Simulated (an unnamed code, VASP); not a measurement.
**Hf9Mo4S8O18 (MoS2 on t-HfO2(111)): VASP beside the unnamed code**

One calculation is typed for both programs; each brings its own data sets. How far apart do they land? The cell is taken from a series of runs on this material, whose earlier steps may have relaxed, scaled, displaced or heated it; both programs get it as it stands.

Program: the unnamed code. Level of theory: plane waves, with VASP 6.6.1 beside it; PBE with D3(BJ). Results are calculated unless marked as measured.

**1. The starting structure**

The cell holds 78 atoms: 36 O, 18 Hf, 8 Mo and 16 S. Cell: a = 6.360 Å, b = 11.016 Å, c = 28.775 Å, α = 90.0°, β = 90.0°, γ = 90.0°. 1 layer(s) of MoS2 at its own lattice constant on a slab of t-HfO2(111) strained in the plane by up to 2.3 % to a common cell of 70 A^2; gaps of 2.95 A as starting values, lowest layers held; (so at first; earlier steps may have moved the atoms), displaced by a Gaussian of 0.01 A. Lattice constants are starting values near those of PBE. Vacuum lies along c.

**2. The unnamed code: single point, PBE with D3(BJ)**

The unnamed code runs on its default PAW (the set named soft_2) files.

A single point takes one fixed geometry, so differences don't come from the geometry; what else differs is listed under the comparison.

Input file input.yaml:

```yaml
crystal:
  lattice:
    - [6.36, 0.0, 0.0]
    - [0.0, 11.01584, 0.0]
    - [0.0, 0.0, 28.77547]
  atoms:
    - { symbol: O, position: [0.74795, 0.24944, 0.26046] }
    - { symbol: O, position: [0.31169, 0.08412, 0.27012] }
    - { symbol: Hf, position: [0.45206, 0.24931, 0.29161] }
    - { symbol: Hf, position: [0.94893, 0.08466, 0.29078] }
    - { symbol: O, position: [0.08476, 0.24965, 0.31246] }
    - { symbol: O, position: [0.65151, 0.08318, 0.32205] }
    - { symbol: O, position: [0.4217, 0.23903, 0.36271] }
    - { symbol: O, position: [0.9936, 0.08587, 0.36962] }
    - { symbol: Hf, position: [0.12278, 0.25569, 0.38999] }
    - { symbol: Hf, position: [0.61966, 0.09192, 0.39302] }
    - { symbol: O, position: [0.76326, 0.25935, 0.41148] }
    - { symbol: O, position: [0.32622, 0.06702, 0.42436] }
    - { symbol: O, position: [0.09533, 0.23242, 0.46124] }
    - { symbol: O, position: [0.67587, 0.09602, 0.47055] }
    - { symbol: Hf, position: [0.8012, 0.26915, 0.48719] }
    - { symbol: Hf, position: [0.30083, 0.08819, 0.49493] }
    - { symbol: O, position: [0.44593, 0.25597, 0.51271] }
    - { symbol: O, position: [0.01376, 0.05088, 0.52181] }
    - { symbol: O, position: [0.74507, 0.58387, 0.26093] }
    - { symbol: O, position: [0.31484, 0.41693, 0.27123] }
    - { symbol: Hf, position: [0.44813, 0.58447, 0.29167] }
    - { symbol: Hf, position: [0.94885, 0.41711, 0.29147] }
    - { symbol: O, position: [0.08704, 0.58471, 0.31283] }
    - { symbol: O, position: [0.65104, 0.41536, 0.32218] }
    - { symbol: O, position: [0.42782, 0.57516, 0.36236] }
    - { symbol: O, position: [0.99506, 0.42024, 0.36861] }
    - { symbol: Hf, position: [0.12771, 0.59008, 0.3893] }
    - { symbol: Hf, position: [0.62346, 0.42927, 0.393] }
    - { symbol: O, position: [0.77103, 0.59069, 0.41171] }
    - { symbol: O, position: [0.32638, 0.40405, 0.42203] }
    - { symbol: O, position: [0.10756, 0.57265, 0.45968] }
    - { symbol: O, position: [0.67003, 0.42691, 0.46913] }
    - { symbol: Hf, position: [0.82093, 0.59441, 0.49218] }
    - { symbol: Hf, position: [0.29994, 0.4234, 0.49276] }
    - { symbol: O, position: [0.45192, 0.58375, 0.51326] }
    - { symbol: O, position: [0.00055, 0.4061, 0.51968] }
    - { symbol: O, position: [0.74498, 0.9167, 0.26016] }
    - { symbol: O, position: [0.31387, 0.75077, 0.27063] }
    - { symbol: Hf, position: [0.44987, 0.91548, 0.29148] }
    - { symbol: Hf, position: [0.94678, 0.75102, 0.29164] }
    - { symbol: O, position: [0.08522, 0.91596, 0.31251] }
    - { symbol: O, position: [0.65562, 0.74835, 0.32326] }
    - { symbol: O, position: [0.42876, 0.91281, 0.36245] }
    - { symbol: O, position: [0.99743, 0.7544, 0.36967] }
    - { symbol: Hf, position: [0.12972, 0.92231, 0.39067] }
    - { symbol: Hf, position: [0.63328, 0.75838, 0.39465] }
    - { symbol: O, position: [0.76203, 0.92612, 0.41325] }
    - { symbol: O, position: [0.34073, 0.73725, 0.42208] }
    - { symbol: O, position: [0.0898, 0.88357, 0.46025] }
    - { symbol: O, position: [0.68883, 0.75558, 0.47275] }
    - { symbol: Hf, position: [0.80159, 0.93348, 0.48866] }
    - { symbol: Hf, position: [0.29922, 0.749, 0.49331] }
    - { symbol: O, position: [0.45063, 0.92056, 0.51111] }
    - { symbol: O, position: [0.02541, 0.71037, 0.52703] }
    - { symbol: Mo, position: [0.00595, 0.99792, 0.67015] }
    - { symbol: S, position: [0.25669, 0.07988, 0.72446] }
    - { symbol: S, position: [0.25786, 0.08137, 0.61609] }
    - { symbol: Mo, position: [0.50605, 0.99675, 0.67012] }
    - { symbol: S, position: [0.75539, 0.0797, 0.72456] }
    - { symbol: S, position: [0.75478, 0.08112, 0.6161] }
    - { symbol: Mo, position: [0.25664, 0.24722, 0.67076] }
    - { symbol: S, position: [0.50586, 0.33148, 0.72489] }
    - { symbol: S, position: [0.50629, 0.33143, 0.6167] }
    - { symbol: Mo, position: [0.00556, 0.49659, 0.67018] }
    - { symbol: S, position: [0.25469, 0.58117, 0.72428] }
    - { symbol: S, position: [0.25445, 0.5794, 0.61608] }
    - { symbol: Mo, position: [0.75546, 0.24706, 0.67088] }
    - { symbol: S, position: [0.006, 0.33056, 0.7249] }
    - { symbol: S, position: [0.00586, 0.32857, 0.617] }
    - { symbol: Mo, position: [0.50548, 0.49777, 0.67036] }
    - { symbol: S, position: [0.75627, 0.58127, 0.72411] }
    - { symbol: S, position: [0.75618, 0.5796, 0.61552] }
    - { symbol: Mo, position: [0.25458, 0.74709, 0.66973] }
    - { symbol: S, position: [0.50564, 0.82948, 0.72391] }
    - { symbol: S, position: [0.50581, 0.82978, 0.61572] }
    - { symbol: Mo, position: [0.75647, 0.7472, 0.66966] }
    - { symbol: S, position: [0.00555, 0.83067, 0.72404] }
    - { symbol: S, position: [0.00523, 0.83294, 0.61594] }
kpoints:
  mp_grid: { grid: [3, 2, 1] }
hamiltonian:
  xc: pbe
  dispersion: d3bj
scf:
  occupations: { method: fermi_dirac, width: 0.025 }
output:
  forces: true
  populations: true
  dos:
    method: { smearing: { sigma: 0.08 } }
    de: 0.05
    projected:
      site_lists:
        layer_1: [0, 1, 2, 3, 4, 5, 18, 19, 20, 21, 22, 23, 36, 37, 38, 39, 40, 41]
        layer_2: [6, 7, 8, 9, 10, 11, 24, 25, 26, 27, 28, 29, 42, 43, 44, 45, 46, 47]
        layer_3: [12, 13, 14, 15, 16, 17, 30, 31, 32, 33, 34, 35, 48, 49, 50, 51, 52, 53]
        layer_4: [56, 59, 62, 65, 68, 71, 74, 77]
        layer_5: [54, 55, 57, 58, 60, 61, 63, 64, 66, 67, 69, 70, 72, 73, 75, 76]
  eigenvalues: true
  write_density: true
  write_potential: true
  volumetric_format: npy
```

Command:

```bash
$ dft run input.yaml --threads 5 --pin off --max-ram 76800MiB --backend cuda --events-out ev --progress --plain --runs-dir out
```

Numbers of over 12 decimals in the logs are rounded to 6 here.

What it wrote:

```text
Engine: dft, x86_64-unknown-linux-gnu
Pseudopotentials: kind: paw
Pseudopotential: O, paw, valence charge 6, recommended cutoff 420 eV (normal), O.paw
Pseudopotential: Hf, paw, valence charge 26, recommended cutoff 420 eV (normal), Hf.paw
Pseudopotential: Mo, paw, valence charge 14, recommended cutoff 420 eV (normal), Mo.paw
Pseudopotential: S, paw, valence charge 6, recommended cutoff 420 eV (normal), S.paw
Functional definition: PBE
  parameter kappa = 0.804
  parameter beta = 0.066725
  exchange = pbe_x(kappa = kappa, mu = beta*pi^2/3)
  correlation = pbe_c(beta = beta)
device memory: the entry about to start is reckoned to put 30.2 GiB on a device that reports 30.9 GiB free
GPU FFT provider: cuFFT
GPU libraries: cuBLAS 13.8.2, cuFFT 12.4.0, cuSOLVER 12.3.4
Crystal: 78 atoms, lattice volume = 2016.031 Å³
Basis set: ecut = 420 eV, 39505 PW (Γ), exchange–correlation on 90×150×400 points (8 copies of the dense FFT grid, shifted against one another)
Bands: 536, of which v1, the nominal top of the filled ones, is band 446 counted from 1 (445 counted from 0)
Symmetry: 1 space group operations
Space group: P1 (ITA 1), of the structure as read, at distance tolerance 1.3e-4 Å
k-points: 4 of 6 (time reversal used)
Non-local potential: O, projectors of the file, l = 0: 2, l = 1: 2, l = 2: 1
Non-local potential: Hf, projectors of the file, l = 0: 3, l = 1: 2, l = 2: 2, l = 3: 3
Non-local potential: Mo, projectors of the file, l = 0: 3, l = 1: 2, l = 2: 2, l = 3: 1
Non-local potential: S, projectors of the file, l = 0: 2, l = 1: 2, l = 2: 2
PAW form: soft (Blöchl's): semilocal exchange-correlation on the pseudo side does not see the compensation charge
PAW one-centre angular grid: O, 110 points (default); XC on 64 Gauss nodes
PAW one-centre angular grid: Hf, 590 points (default); XC on 64 Gauss nodes
PAW one-centre angular grid: Mo, 590 points (default); XC on 64 Gauss nodes
PAW one-centre angular grid: S, 110 points (default); XC on 64 Gauss nodes
Initial density: superposition of atomic densities (neutral atoms: chi_scale 0, normalization atom), corrected by the library's trained network
Initial wavefunctions: pseudopotential atomic-orbital guess
GPU buffer pool allocated for 675000 grid points (all kernels)
GPU transforms: local potential and band sums: pruned to the plane-wave sphere, on 45×75×200
Functional: x = pbe(κ = 0.804, μ = 0.219515), c = pbe(β = 0.066725)
SCF iter   1: F=—  HF=-357617.805595 eV  |F-HF|=—  |Δ(HF+E_count)|=         —  Δρ=4.11e-3  dr2=7.33e-1  ethr=1.77e-3  ⟨swp⟩=7.2  Hψ=8603  notcnv=0  defer=125
preconditioner: auto → Resta (q_TF=auto, 2.382 Å⁻¹)  ε∞=3.3  [insulator: Δε(μ)=1.591 eV  Ē_g=15.385 eV  σ=0.025 eV  W_gap=1.00  n_scr=476 (ndim 8)  ℏωp=23.3 eV  f_vac=0.462  D(μ)=0.00/eV (n_scr^D=0)  ε∞_Penn≈3.3  vacuum switching on, ρ_ref=1.7e-2 e/Å³]
SCF iter   2: F=—  HF=-357617.750022 eV  |F-HF|=—  |Δ(HF+E_count)|=   5.56e-2  Δρ=2.27e-3  dr2=2.28e-1  ethr=8.22e-5  ⟨swp⟩=3.0  Hψ=3792  notcnv=0  defer=322
SCF iter   3: F=—  HF=-357617.744436 eV  |F-HF|=—  |Δ(HF+E_count)|=   5.59e-3  Δρ=1.35e-3  dr2=1.03e-1  ethr=2.56e-5  ⟨swp⟩=3.0  Hψ=2986  notcnv=0  defer=322
SCF iter   4: F=—  HF=-357617.735125 eV  |F-HF|=—  |Δ(HF+E_count)|=   9.31e-3  Δρ=6.16e-4  dr2=1.68e-2  ethr=1.15e-5  ⟨swp⟩=2.0  Hψ=2926  notcnv=0  defer=322
SCF iter   5: F=—  HF=-357617.738209 eV  |F-HF|=—  |Δ(HF+E_count)|=   3.08e-3  Δρ=4.13e-4  dr2=9.14e-3  ethr=1.88e-6  ⟨swp⟩=2.8  Hψ=2685  notcnv=0  defer=322
SCF iter   6: F=—  HF=-357617.734394 eV  |F-HF|=—  |Δ(HF+E_count)|=   3.81e-3  Δρ=1.73e-4  dr2=8.33e-4  ethr=1.03e-6  ⟨swp⟩=2.5  Hψ=2469  notcnv=0  defer=322
SCF iter   7: F=—  HF=-357617.734419 eV  |F-HF|=—  |Δ(HF+E_count)|=   2.43e-5  Δρ=7.32e-5  dr2=1.12e-4  ethr=9.34e-8  ⟨swp⟩=3.0  Hψ=3249  notcnv=0  defer=322
SCF iter   8: F=—  HF=-357617.737892 eV  |F-HF|=—  |Δ(HF+E_count)|=   3.47e-3  Δρ=4.30e-5  dr2=6.55e-5  ethr=1.26e-8  ⟨swp⟩=2.0  Hψ=3823  notcnv=0  defer=322
SCF iter   9: F=—  HF=-357617.738470 eV  |F-HF|=—  |Δ(HF+E_count)|=   5.78e-4  Δρ=1.79e-5  dr2=9.75e-6  ethr=7.34e-9  ⟨swp⟩=2.0  Hψ=3369  notcnv=0  defer=322
SCF iter  10: F=—  HF=-357617.738471 eV  |F-HF|=—  |Δ(HF+E_count)|=   1.37e-6  Δρ=8.80e-6  dr2=1.60e-6  ethr=1.09e-9  ⟨swp⟩=3.0  Hψ=3225  notcnv=0  defer=322
SCF iter  11: F=—  HF=-357617.738472 eV  |F-HF|=—  |Δ(HF+E_count)|=   8.36e-7  Δρ=4.33e-6  dr2=4.00e-7  ethr=1.80e-10  ⟨swp⟩=2.2  Hψ=3556  notcnv=0  defer=322
SCF iter  12: F=—  HF=-357617.738472 eV  |F-HF|=—  |Δ(HF+E_count)|=   2.80e-7  Δρ=2.80e-6  dr2=3.57e-7  ethr=1.12e-11  ⟨swp⟩=25.2  Hψ=24561  notcnv=0
SCF iter  13: F=-357617.738472 eV  HF=-357617.738472 eV  |F-HF|=1.58e-8  |Δ(HF+E_count)|=   1.00e-8  Δρ=1.21e-6  dr2=5.25e-8  ethr=1.12e-11  ⟨swp⟩=7.5  Hψ=15057  notcnv=0
SCF 1 converged in 13 iterations: F = -357617.738472 eV  dr2 = 5.25e-8
[...]
k-point 3: bands = [... 442 lower, 3.6579, 3.6660, 3.7210, 3.7488, 6.1033, 6.1156, 6.1694, 6.1850, ... 86 higher]
--- Löwdin populations: 78 sites ---
  site symbol       q [e]
     0      O      6.7637
     1      O      6.7343
     2     Hf     24.4985
     3     Hf     24.4310
     4      O      6.6787
     5      O      6.6700
     6      O      6.6671
     7      O      6.6707
     8     Hf     24.5580
     9     Hf     24.5464
    10      O      6.6661
    11      O      6.6645
    12      O      6.6758
    13      O      6.6708
    14     Hf     24.5164
    15     Hf     24.5501
    16      O      6.7335
    17      O      6.7103
    18      O      6.7698
    19      O      6.7314
    20     Hf     24.5068
    21     Hf     24.4339
    22      O      6.6831
    23      O      6.6714
[...]
70      S      6.0626
    71      S      6.0691
    72     Mo     13.6711
    73      S      6.0632
    74      S      6.0718
    75     Mo     13.6722
    76      S      6.0611
    77      S      6.0204
  spilling = 0.003906 (of n_electrons = 892.000000)
```

It took 11 s on 1 × NVIDIA H100 80GB HBM3 with 5 threads of AMD EPYC 7R13 (Zen 3), shared host; peak memory 3 GiB.

Reading the cycles: dr2 is the Hartree energy of the density residual (eV), the measure of convergence; HF is the Harris–Foulkes estimate of the energy, which meets the free energy F at convergence.

(Continued in part 2 of 2.)

[Lines on the potential files, build, host, timing and source positions are cut from VASP's logs without a mark.]

[Logs are printed without paths, hosts, clocks, repeated set-up lines and the standing remarks that a program may print on its own settings, such as how far it seeks lower states.]

[Hosts, paths, dates, database ids (printed as entryN), source tags and the programs' standing remarks are cut or masked in the printed files.]

[VASP runs that did not converge can be left out without a line of their own.]
